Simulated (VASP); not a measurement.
Consider the following.

```
TiS2
1.0
    3.42615     0.00000     0.00000
   -1.71308     2.96713     0.00000
    0.00000     0.00000    19.58662
S Ti
2 1
Cartesian
  1.71308   0.98904   8.38964
  0.00000   1.97809  11.19697
  0.00000   0.00000   9.79331
```

Level of theory: r2SCAN meta-GGA, VASP's PBE PAW potentials (set 64) (plane waves; VASP 6.6.1). Run with PREC = Normal, 400 eV cut-off, 18×18×1 Γ-centred mesh, first-order Methfessel-Paxton smearing of 0.10 eV, potentials S Ti_sv.

Task: Estimate the energy per atom (σ→0).

Result: 
```
Property                         Value
---------------------  ---------------
energy per atom (σ→0)  -11.142 eV/atom
```

The cell is a sheet with vacuum, built from TiS2 (1T layered).
